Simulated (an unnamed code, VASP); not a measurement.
# Cross-check of PtS2 between VASP and the unnamed code, part 2 of 2

Aim: how closely do two programs agree when they are given the same cell, functional and k mesh? The cell is taken from a series of runs on this material, whose earlier steps may have relaxed, scaled, displaced or heated it; both programs get it as it stands.

VASP 6.6.1 and the unnamed code.

So far: The structure; the unnamed code: single point, PBE, spin-orbit coupling; VASP: single point, PBE, spin-orbit coupling.

**3. VASP: single point, PBE, spin-orbit coupling (continued)**

Level of this step: PBE, spin-orbit coupling; plane waves and PAW (Pt, S) (VASP).

Numbers of over 12 decimals in the logs are rounded to 6 here.

OUTCAR, selected parts (step 3):

```text
ion  position               nearest neighbor table
   1  0.000  0.000  0.426-   3 2.39   3 2.39   3 2.39   4 2.39   4 2.39   4 2.39
   2  0.667  0.333  0.574-   6 2.39   6 2.39   6 2.39   5 2.39   5 2.39   5 2.39
   3  0.333  0.667  0.456-   1 2.39   1 2.39   1 2.39
   4  0.667  0.333  0.395-   1 2.39   1 2.39   1 2.39
   5  0.000  0.000  0.605-   2 2.39   2 2.39   2 2.39
   6  0.333  0.667  0.544-   2 2.39   2 2.39   2 2.39

  LATTYP: Found a hexagonal cell.
 ALAT       =     3.5417747364
 C/A-ratio  =    11.3220074636

 Subroutine GETGRP returns: Found 12 space group operations
 (whereof  6 operations were pure point group operations)

The static configuration has the point symmetry C_3v.
 The point group associated with its full space group is D_3d.

 Found      7 irreducible k-points:

   k-points           NKPTS =      7   k-points in BZ     NKDIM =      7   number of bands    NBANDS=     56

   dimension x,y,z NGX =    24 NGY =   24 NGZ =  270
   dimension x,y,z NGXF=    48 NGYF=   48 NGZF=  540

   ENCUT  =  400.0 eV  29.40 Ry    5.42 a.u.   5.78  5.78 65.39*2*pi/ulx,y,z

   NELECT =      44.0000    total number of electrons

 k-points in reciprocal lattice and weights: Automatic mesh
   0.00000000  0.00000000  0.00000000       0.028
   0.16666667 -0.00000000  0.00000000       0.167
   0.33333333 -0.00000000  0.00000000       0.167
   0.50000000 -0.00000000  0.00000000       0.083
   0.16666667  0.16666667  0.00000000       0.167
   0.33333333  0.16666667  0.00000000       0.333
   0.33333333  0.33333333  0.00000000       0.056

 dipolmoment           0.000000      0.000000      0.000000 electrons x Angstroem

 average (electrostatic) potential at core
       1 -77.5073       2 -77.5073       3 -94.4456       4 -94.4337       5 -94.4337
       6 -94.4456

 E-fermi :  -2.0909

 k-point     1 :       0.0000    0.0000    0.0000
  band No.  band energies     occupation
    ...
     40      -3.4381      1.00000
     41      -3.4181      1.00000
     42      -3.4181      1.00000
     43      -3.3885      1.00000
     44      -3.3885      1.00000
     45      -0.1855      0.00000
     46      -0.1855      0.00000
     47      -0.1044      0.00000
     48      -0.1044      0.00000
     49       0.0615      0.00000
    ...

 k-point     2 :       0.1667   -0.0000    0.0000
  band No.  band energies     occupation
    ...
     40      -3.3254      1.00000
     41      -3.2550      1.00000
     42      -3.2550      1.00000
     43      -2.9255      1.00000
     44      -2.9255      1.00000
     45      -1.2563      0.00000
     46      -1.2563      0.00000
     47      -1.0928      0.00000
     48      -1.0928      0.00000
     49      -0.3864      0.00000
    ...

 k-point     3 :       0.3333   -0.0000    0.0000
  band No.  band energies     occupation
    ...
     40      -4.0237      1.00000
     41      -3.7218      1.00000
     42      -3.7218      1.00000
     43      -3.4516      1.00000
     44      -3.4516      1.00000
     45      -1.1906      0.00000
     46      -1.1906      0.00000
     47      -0.8428      0.00000
     48      -0.8428      0.00000
     49      -0.4276      0.00000
    ...

  Total        1.7106222      1.7106222      1.0570926      0.0000000      0.0000000      0.0000000
  in kB        6.2914075      6.2914075      3.8878254      0.0000000      0.0000000      0.0000000
  external PRESSURE =       5.4902135 kB  Pullay stress =       0.0000000 kB

  energy-cutoff  :      400.00
  volume of cell :      435.63
      direct lattice vectors                 reciprocal lattice vectors
     3.541774736  0.000000000  0.000000000     0.282344326  0.163011572  0.000000000
    -1.770887368  3.067266896  0.000000000     0.000000000  0.326023145  0.000000000
     0.000000000  0.000000000 40.100000000     0.000000000  0.000000000  0.024937656

 POSITION                                       TOTAL-FORCE (eV/Angst)
 -----------------------------------------------------------------------------------
      0.00000      0.00000     17.06678         0.000000      0.000000     -0.063665
      1.77089      1.02242     23.03322        -0.000000     -0.000000      0.063665
      0.00000      2.04484     18.30516         0.000000      0.000000     -0.026100
      1.77089      1.02242     15.82497        -0.000000     -0.000000     -0.075393
      0.00000      0.00000     24.27503         0.000000      0.000000      0.075393
      0.00000      2.04484     21.79484        -0.000000     -0.000000      0.026100
 -----------------------------------------------------------------------------------
    total drift:                               -0.000000     -0.000000     -0.000000

  FREE ENERGIE OF THE ION-ELECTRON SYSTEM (eV)
  ---------------------------------------------------
  free  energy   TOTEN  =       -31.6387073933 eV

  energy  without entropy=      -31.6387073933  energy(sigma->0) =      -31.63870739

 vacuum level on the upper side and lower side of the slab         3.084         3.084

 Spin-Orbit-Coupling matrix elements
 Ion:    1  E_soc:     -0.7735749
 Ion:    2  E_soc:     -0.7735749
 Ion:    3  E_soc:      0.0008552
 Ion:    4  E_soc:      0.0008460
 Ion:    5  E_soc:      0.0008460
 Ion:    6  E_soc:      0.0008552

 total charge
# of ion       s       p       d       tot
------------------------------------------
    1        0.695   0.795   7.948   9.439
    2        0.695   0.795   7.948   9.439
    3        1.361   2.282   0.000   3.643
    4        1.359   2.282   0.000   3.640
    5        1.359   2.282   0.000   3.640
    6        1.361   2.282   0.000   3.643
--------------------------------------------------
tot          6.830  10.716  15.897  33.444

 magnetization (x)
# of ion       s       p       d       tot
------------------------------------------
    1        0.000   0.000  -0.000  -0.000
    2        0.000   0.000  -0.000  -0.000
    3        0.000  -0.000   0.000  -0.000
    4        0.000   0.000   0.000   0.000
    5        0.000   0.000   0.000   0.000
    6        0.000   0.000   0.000   0.000
--------------------------------------------------
tot          0.000   0.000  -0.000   0.000

 magnetization (y)
# of ion       s       p       d       tot
------------------------------------------
    1        0.000   0.000   0.000   0.000
    2        0.000   0.000  -0.000  -0.000
    3        0.000   0.000   0.000   0.000
    4        0.000   0.000   0.000   0.000
    5       -0.000  -0.000   0.000  -0.000
    6        0.000   0.000   0.000   0.000
--------------------------------------------------
tot          0.000   0.000   0.000   0.000

 magnetization (z)
# of ion       s       p       d       tot
------------------------------------------
    1       -0.000   0.000   0.000   0.000
    2        0.000   0.000   0.000   0.000
    3        0.000   0.000   0.000   0.000
    4        0.000   0.000   0.000   0.000
    5       -0.000   0.000   0.000  -0.000
    6       -0.000   0.000   0.000  -0.000
--------------------------------------------------
tot         -0.000   0.000   0.000  -0.000

[... 3 further parts left out ...]
```

The gap is read on the k-mesh alone, so it is an upper bound where the band edges lie off the mesh.

**4. Side by side**

Known differences besides the potentials themselves: spin-orbit coupling enters by fully relativistic files in the unnamed code and inside the spheres in VASP; fixed occupations in the unnamed code, narrow Gaussian smearing in VASP; the unnamed code cuts the interaction across the vacuum, VASP repeats the sheet with a dipole correction (LDIPOL); the data sets hold 60 valence electrons in the unnamed code (on its PAW fully relativistic soft_1 files) and 44 in VASP; the cutoff is 420 eV in the unnamed code and 400 eV in VASP. Total energies have different zeros and are not compared.

The two programs side by side:

```tsv
quantity	unnamed code	VASP	difference
gap on the k mesh (eV)	1.672	1.669	+0.003
```

Forces (eV/Å; atoms numbered as in POSCAR):

```tsv
atom	unnamed code x, y, z	VASP x, y, z
Pt1	0.000, 0.000, -0.064	0.000, 0.000, -0.064
Pt2	0.000, 0.000, 0.064	0.000, 0.000, 0.064
S3	0.000, 0.000, -0.003	0.000, 0.000, -0.026
S4	0.000, 0.000, -0.099	0.000, 0.000, -0.075
S5	0.000, 0.000, 0.099	0.000, 0.000, 0.075
S6	0.000, 0.000, 0.003	0.000, 0.000, 0.026
```

The forces differ by 11 meV/Å r.m.s., which is 32.7 % of the r.m.s. force of 0.034 eV/Å (both taken over all components). A gap on the mesh is an upper bound, since the band edges may lie between its points. Where the cell holds vacuum, a pressure given here is an average over it and none of the material.

**5. Outcome**

```
r.m.s. force difference (single point, PBE, spin-orbit coupling) : 11 meV/Å
```

In words: The r.m.s. force difference is 11 meV/Å (single point, PBE, spin-orbit coupling), within the 12 meV/Å picked in this series as the mark of a large difference. The data sets hold unlike numbers of valence electrons (60 in the unnamed code and 44 in VASP), so part of the differences may come from the potentials. How closely two codes agree says nothing of how well the functional describes the real material.

Measured cost of the runs behind these results (PBE, spin-orbit, PtS2, 6 atoms, k-mesh 6×6×1), on shared hosts:

| program | run | cutoff | hardware | wall time |
| --- | --- | --- | --- | --- |
| VASP | SCF | 400 eV | 2 MPI ranks of Intel Xeon Platinum 8259CL at 2.50GHz (Skylake/Cascade Lake) | not given |
| unnamed code | SCF and bands | 420 eV | 4 threads of Arm Neoverse V2 | 24 s |

[Lines on the potential files, build, host, timing and source positions are cut from VASP's logs without a mark.]

[Logs are printed without paths, hosts, clocks, repeated set-up lines and the standing remarks that a program may print on its own settings, such as how far it seeks lower states.]

[Hosts, paths, dates, database ids (printed as entryN), source tags and the programs' standing remarks are cut or masked in the printed files.]

[VASP runs that did not converge can be left out without a line of their own.]
